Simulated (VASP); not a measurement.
All values below come from PBEsol GGA, VASP's PBE PAW potentials (set 64) (plane waves; VASP 6.6.1).

The input files of a VASP run:

**POSCAR**
```
ZrO2
5.3954080
  1.0000000000   0.0000000000   0.0000000000
  0.0000000000   0.9604932565   0.0000000000
  0.0000000000   0.0000000000   1.9309953946
Zr O
8 16
Cartesian
  0.0302700000   0.7045602234   0.7232157051
  0.0302700000   0.7045602234   1.6887134024
  0.9697300000   0.2559330331   0.2404668565
  0.9697300000   0.2559330331   1.2059645538
  0.4697300000   0.7045602234   0.2404668565
  0.4697300000   0.7045602234   1.2059645538
  0.5302700000   0.2559330331   0.7232157051
  0.5302700000   0.2559330331   1.6887134024
  0.2298800000   0.4449965257   0.4835598667
  0.2298800000   0.4449965257   1.4490575640
  0.7701200000   0.5154967308   0.0008110181
  0.7701200000   0.5154967308   0.9663087154
  0.2701200000   0.4449965257   0.0008110181
  0.2701200000   0.4449965257   0.9663087154
  0.7298800000   0.5154967308   0.4835598667
  0.7298800000   0.5154967308   1.4490575640
  0.3650300000   0.8957944307   0.5851978093
  0.3650300000   0.8957944307   1.5506955066
  0.6349700000   0.0646988258   0.1024489607
  0.6349700000   0.0646988258   1.0679466580
  0.1349700000   0.8957944307   0.1024489607
  0.1349700000   0.8957944307   1.0679466580
  0.8650300000   0.0646988258   0.5851978093
  0.8650300000   0.0646988258   1.5506955066
```

**KPOINTS**
```
Automatic
0
G
  3 4 2
0.5 0.5 0.5
```

**INCAR**
```
! general
SYSTEM  = ZrO2
PREC    = Accurate
ENCUT   = 400   ! plane-wave cut-off (eV)
LREAL   = Auto
LASPH   = .True.

! electronic loop
EDIFF   = 1E-6   ! SCF stop (eV)
NELM    = 100
ALGO    = Normal   ! blocked Davidson
LMAXMIX = 4

! smearing
ISMEAR  = 0   ! Gaussian
SIGMA   = 0.01   ! width (eV)

! functional
GGA     = PS   ! PBEsol

! ions
ISIF    = 2

! output
LWAVE   = .False.
LCHARG  = .False.
```

POTCAR, in this order: Zr_sv O (PBE.64 set). Program: vasp_std.

Output

**OSZICAR**
```
       N       E                     dE             d eps       ncg     rms          rms(c)
DAV:   1     0.165595116164E+04    0.16560E+04   -0.92868E+04   920   0.139E+03
DAV:   2    -0.124468826324E+03   -0.17804E+04   -0.17203E+04  1084   0.432E+02
DAV:   3    -0.271471098108E+03   -0.14700E+03   -0.14621E+03  1136   0.117E+02
DAV:   4    -0.283628542205E+03   -0.12157E+02   -0.12148E+02  1504   0.273E+01
DAV:   5    -0.284586370972E+03   -0.95783E+00   -0.95775E+00  1264   0.509E+00    0.657E+01
DAV:   6    -0.239764115831E+03    0.44822E+02   -0.24764E+02  1029   0.479E+01    0.288E+01
DAV:   7    -0.239427959442E+03    0.33616E+00   -0.21087E+01  1256   0.130E+01    0.144E+01
DAV:   8    -0.239253494462E+03    0.17446E+00   -0.16901E+00  1104   0.400E+00    0.195E+00
DAV:   9    -0.239268796804E+03   -0.15302E-01   -0.18113E-01  1304   0.123E+00    0.105E+00
DAV:  10    -0.239271861687E+03   -0.30649E-02   -0.35431E-02  1120   0.716E-01    0.291E-01
DAV:  11    -0.239272198067E+03   -0.33638E-03   -0.41536E-03  1080   0.210E-01    0.830E-02
DAV:  12    -0.239272226488E+03   -0.28421E-04   -0.65675E-04  1168   0.900E-02    0.680E-02
DAV:  13    -0.239272206179E+03    0.20309E-04   -0.24907E-04  1192   0.545E-02    0.168E-02
DAV:  14    -0.239272206268E+03   -0.89014E-07   -0.46347E-05  1168   0.231E-02    0.129E-02
DAV:  15    -0.239272206580E+03   -0.31167E-06   -0.37464E-06   864   0.750E-03
   1 F= -.23927221E+03 E0= -.23927221E+03  d E =-.441231E-23
```

**OUTCAR**
```
------------------------ aborting loop because EDIFF is reached ----------------------------------------
  FORCE on cell =-STRESS in cart. coord.  units (eV):
  Direction    XX          YY          ZZ          XY          YZ          ZX
  --------------------------------------------------------------------------------------
  Total      -38.4072806    -40.4093354    -38.3463879      0.0000000      0.0000000      0.0000000
  in kB     -211.2397808   -222.2510685   -210.9048711      0.0000000      0.0000000      0.0000000
  external PRESSURE =    -214.7985735 kB  Pullay stress =       0.0000000 kB
  volume of cell :      291.31
      direct lattice vectors                 reciprocal lattice vectors
     5.395408000  0.000000000  0.000000000     0.185342795  0.000000000  0.000000000
     0.000000000  5.182253000  0.000000000     0.000000000  0.192966264  0.000000000
     0.000000000  0.000000000 10.418508000     0.000000000  0.000000000  0.095983033
 POSITION                                       TOTAL-FORCE (eV/Angst)
 -----------------------------------------------------------------------------------
      0.16332      3.80139      3.90204         0.146611      0.144444      0.027898
      0.16332      3.80139      9.11130         0.146611      0.144444      0.027898
      5.23209      1.38086      1.29742        -0.146611     -0.144444      0.027898
      5.23209      1.38086      6.50667        -0.146611     -0.144444      0.027898
      2.53438      3.80139      1.29742        -0.146611      0.144444      0.027898
      2.53438      3.80139      6.50667        -0.146611      0.144444      0.027898
      2.86102      1.38086      3.90204         0.146611     -0.144444      0.027898
      2.86102      1.38086      9.11130         0.146611     -0.144444      0.027898
      1.24030      2.40094      2.60900        -0.158848      0.170412     -0.004341
      1.24030      2.40094      7.81826        -0.158848      0.170412     -0.004341
      4.15511      2.78132      0.00438         0.158848     -0.170412     -0.004341
      4.15511      2.78132      5.21363         0.158848     -0.170412     -0.004341
      1.45741      2.40094      0.00438         0.158848      0.170412     -0.004341
      1.45741      2.40094      5.21363         0.158848      0.170412     -0.004341
      3.93800      2.78132      2.60900        -0.158848     -0.170412     -0.004341
      3.93800      2.78132      7.81826        -0.158848     -0.170412     -0.004341
      1.96949      4.83318      3.15738         0.013166      0.111043     -0.023556
      1.96949      4.83318      8.36663         0.013166      0.111043     -0.023556
      3.42592      0.34908      0.55275        -0.013166     -0.111043     -0.023556
      3.42592      0.34908      5.76201        -0.013166     -0.111043     -0.023556
      0.72822      4.83318      0.55275        -0.013166      0.111043     -0.023556
      0.72822      4.83318      5.76201        -0.013166      0.111043     -0.023556
      4.66719      0.34908      3.15738         0.013166     -0.111043     -0.023556
      4.66719      0.34908      8.36663         0.013166     -0.111043     -0.023556
 -----------------------------------------------------------------------------------
    total drift:                               -0.000000      0.000000      0.006073
  FREE ENERGIE OF THE ION-ELECTRON SYSTEM (eV)
  ---------------------------------------------------
  free  energy   TOTEN  =      -239.2722065801 eV

  energy  without entropy=     -239.2722065801  energy(sigma->0) =     -239.27220658
```
(Selected blocks of OUTCAR.)

At this cut-off the stress carries a Pulay error, which pulls relaxed volumes low.

The structure comes from a computed database's ZrO2 entry; how it stands against other phases isn't given here. The cell was not relaxed at this level. The run is one of a series of settings (LREAL = Auto, KPOINTS 3×4×2 Γ-centred mesh shifted by (0.5, 0.5, 0.5) against the base run), some of them coarse on purpose.
